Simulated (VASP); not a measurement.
A convergence study with VASP on AlSb (zinc blende): one setting is varied, all else stays as given below, so the limit is that of these other settings.

```xyz
2
Lattice="0.0000 3.0700 3.0700 3.0700 0.0000 3.0700 3.0700 3.0700 0.0000" Properties=species:S:1:pos:R:3 pbc="T T T"
Al     0.0000     0.0000     0.0000
Sb     1.5350     1.5350     1.5350
```

Computed with PBE GGA, VASP's PBE PAW potentials (set 64) (plane waves; VASP 6.6.1). The tightest run used: 550 eV cut-off, 16×16×16 Γ-centred mesh, tetrahedra with Blöchl corrections, potentials Al Sb.

Unless said otherwise, spin-orbit coupling is left out, though it shifts the bands of the heavy elements here. Gaps are read on the run's mesh, which can miss a band edge.

Q: The settings run are 3×3×3 mesh; 4×4×4 mesh; 5×5×5 mesh; 6×6×6 mesh; 7×7×7 mesh; 8×8×8 mesh; 9×9×9 mesh; 10×10×10 mesh; 11×11×11 mesh; 12×12×12 mesh; 13×13×13 mesh; 14×14×14 mesh; 15×15×15 mesh; 16×16×16 mesh. From which on does the stress (every component) stay within 0.5 GPa of the tightest run?

A: From 4×4×4 mesh on: it is off by 0.25 there and by no more than 0.5 in any finer run, while 3×3×3 mesh is off by 0.96.
```json
[
 {"setting": "3×3×3 mesh", "E (eV/atom)": "-3.8714", "pressure (GPa)": "3.41", "gap on the mesh (eV)": "1.325", "irreducible k-points": "4", "difference judged (GPa)": "0.96"},
 {"setting": "4×4×4 mesh", "E (eV/atom)": "-4.0323", "pressure (GPa)": "2.71", "gap on the mesh (eV)": "1.198", "irreducible k-points": "8", "difference judged (GPa)": "0.25"},
 {"setting": "5×5×5 mesh", "E (eV/atom)": "-4.0764", "pressure (GPa)": "2.52", "gap on the mesh (eV)": "1.214", "irreducible k-points": "10", "difference judged (GPa)": "0.06"},
 {"setting": "6×6×6 mesh", "E (eV/atom)": "-4.0903", "pressure (GPa)": "2.46", "gap on the mesh (eV)": "1.211", "irreducible k-points": "16", "difference judged (GPa)": "0.01"},
 {"setting": "7×7×7 mesh", "E (eV/atom)": "-4.0951", "pressure (GPa)": "2.45", "gap on the mesh (eV)": "1.198", "irreducible k-points": "20", "difference judged (GPa)": "0.00"},
 {"setting": "8×8×8 mesh", "E (eV/atom)": "-4.0970", "pressure (GPa)": "2.45", "gap on the mesh (eV)": "1.214", "irreducible k-points": "29", "difference judged (GPa)": "0.00"},
 {"setting": "9×9×9 mesh", "E (eV/atom)": "-4.0977", "pressure (GPa)": "2.45", "gap on the mesh (eV)": "1.198", "irreducible k-points": "35", "difference judged (GPa)": "0.00"},
 {"setting": "10×10×10 mesh", "E (eV/atom)": "-4.0980", "pressure (GPa)": "2.45", "gap on the mesh (eV)": "1.214", "irreducible k-points": "47", "difference judged (GPa)": "0.00"},
 {"setting": "11×11×11 mesh", "E (eV/atom)": "-4.0981", "pressure (GPa)": "2.45", "gap on the mesh (eV)": "1.200", "irreducible k-points": "56", "difference judged (GPa)": "0.00"},
 {"setting": "12×12×12 mesh", "E (eV/atom)": "-4.0982", "pressure (GPa)": "2.45", "gap on the mesh (eV)": "1.206", "irreducible k-points": "72", "difference judged (GPa)": "0.00"},
 {"setting": "13×13×13 mesh", "E (eV/atom)": "-4.0982", "pressure (GPa)": "2.45", "gap on the mesh (eV)": "1.202", "irreducible k-points": "84", "difference judged (GPa)": "0.00"},
 {"setting": "14×14×14 mesh", "E (eV/atom)": "-4.0982", "pressure (GPa)": "2.45", "gap on the mesh (eV)": "1.200", "irreducible k-points": "104", "difference judged (GPa)": "0.00"},
 {"setting": "15×15×15 mesh", "E (eV/atom)": "-4.0982", "pressure (GPa)": "2.45", "gap on the mesh (eV)": "1.204", "irreducible k-points": "120", "difference judged (GPa)": "0.00"},
 {"setting": "16×16×16 mesh", "E (eV/atom)": "-4.0982", "pressure (GPa)": "2.45", "gap on the mesh (eV)": "1.198", "irreducible k-points": "145", "difference judged (GPa)": "0.00"}
]
```

Left out are rungs that failed or repeat a setting and relaxations that didn't move; long series are thinned to 24 rows.

The compound is AlSb in the zinc blende structure. The cell was not relaxed at this level.
